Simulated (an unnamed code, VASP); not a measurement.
**One calculation of LuAlN2, two programs**

The input POSCAR:

```
LuAlN2
1.0
    3.0627860091      0.0000000000      0.0000000000
    0.0000000000      3.0627860091      0.0000000000
    0.0000000000      0.0000000000      4.3255845984
Al N Lu
1 2 1
Direct
    0.0000000000      0.0000000000      0.0000000000
    0.0000000000      0.0000000000      0.5000000000
    0.5000000000      0.5000000000      0.0000000000
    0.5000000000      0.5000000000      0.5000000000
```

Contents of INCAR.step1:

```
SYSTEM = LuAlN2
  ALGO = Normal
  EDIFF = 1E-4
  ENCUT = 520
  GGA = PE
  ISMEAR = -1
  LASPH = .True.
  LCHARG = .False.
  LREAL = .False.
  LWAVE = .True.
  NBANDS = 27
  NELM = 100
  PREC = Accurate
  SIGMA = 0.02
```

The input INCAR.step2:

```
SYSTEM = LuAlN2
  ALGO = Normal
  EDIFF = 1E-6
  ENCUT = 520
  ISIF = 2
  ISMEAR = -1
  ISTART = 1
  LASPH = .True.
  LCHARG = .True.
  LELF = .True.
  LMIXTAU = .True.
  LREAL = .False.
  LVHAR = .True.
  LWAVE = .False.
  METAGGA = R2SCAN
  NBANDS = 27
  NELM = 100
  PREC = Accurate
  SIGMA = 0.02
```

File KPOINTS:

```
k-points
0
Gamma
  8 8 6
  0 0 0
```

Input for the unnamed code:

```yaml
crystal:
  lattice:
    - [3.0627860091, 0.0, 0.0]
    - [0.0, 3.0627860091, 0.0]
    - [0.0, 0.0, 4.3255845984]
  atoms:
    - { symbol: Al, position: [0.0, 0.0, 0.0] }
    - { symbol: "N", position: [0.0, 0.0, 0.5] }
    - { symbol: Lu, position: [0.5, 0.5, 0.5] }
    - { symbol: "N", position: [0.5, 0.5, 0.0] }
kpoints:
  mp_grid: { grid: [8, 8, 6] }
  band_path:
    path:
      - [0.0, 0.0, 0.0]
      - [0.0, 0.5, 0.0]
      - [0.5, 0.5, 0.0]
      - [0.0, 0.0, 0.5]
      - [0.0, 0.5, 0.5]
      - [0.5, 0.5, 0.5]
    npoints: 1
hamiltonian:
  xc: r2scan
scf:
  occupations: { method: fermi_dirac, width: 0.02 }
  n_extra_bands: 5
output:
  forces: true
  stress: true
  eigenvalues: true
```

Change from the starting cell: hydrostatic strain -3.4%.

Alike in both runs: task single point; functional r2SCAN; k mesh 8 × 8 × 6; occupations fermi-dirac, width 0.02 eV; no spin polarisation.

|  | VASP | unnamed code |
| --- | --- | --- |
| version | VASP 6.6.1 | unnamed code |
| potentials or method | VASP PAW PBE potentials, release 64 (Al, N, Lu) | plane waves, PAW |
| plane-wave cutoff (eV) | 520 | 500 |
| valence electrons in the cell | 38 | 38 |

|  | VASP | unnamed code | unnamed code less VASP |
| --- | --- | --- | --- |
| pressure (GPa) | 29.9 | 26.5 | -3.45 |
| largest component of the traceless stress (GPa) | 0.12 | 0.33 | +0.203 |

Caveats: so large a pressure means that the cell lies far from this level's equilibrium, or that cutoff or potentials fall short (VASP); the potentials were made for another functional, which shifts forces and pressure (VASP); spin-orbit coupling is left out, which moves the levels of the heavy elements. A k mesh can miss the band edges.
